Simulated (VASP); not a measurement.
MnSb (NiAs type) relaxed at rising pressure, in one space group throughout; other phases were not tried. The pressures are those reached. Computed with PBEsol GGA, VASP's PBE PAW potentials (set 64) (plane waves; VASP 6.6.1).

| P (GPa) | V (Å³/atom) | k-mesh |
|---|---|---|
| 0.03 | 18.709 | 9×9×6 |
| 5.14 | 17.654 | 9×9×6 |
| 10.00 | 16.880 | 9×9×6 |
| 19.88 | 15.854 | 9×9×6 |
| 29.96 | 15.020 | 9×9×6 |

The run at 45.03 GPa, not shown here, used a 9×9×7 mesh.

### Question
Fit an equation of state and predict the volume at 45.03 GPa.

### Answer
Least squares on the third-order Birch-Murnaghan form, P = (3B0/2)(y⁷ − y⁵)[1 + (3/4)(B′ − 4)(y² − 1)] with y = (V0/V)^(1/3), gives V0 = 18.702 Å³/atom, B0 = 76 GPa and B′ = 5.4, and so 14.144 Å³/atom. The run gave 14.010 Å³/atom, -0.9 % from the fit. The near agreement hides a change of cell shape: between 29.96 and 45.03 GPa the c axis drops from 5.04 to 4.52 Å while a grows, in the same space group. The last point thus lies on another branch than the fitted ones, which an equation of state fitted below the change can't foresee.

Pressures at which the relaxation failed are left out.

The compound is MnSb in the NiAs type structure. Each run started from ferromagnetic Mn moments; other spin orders were not tried.
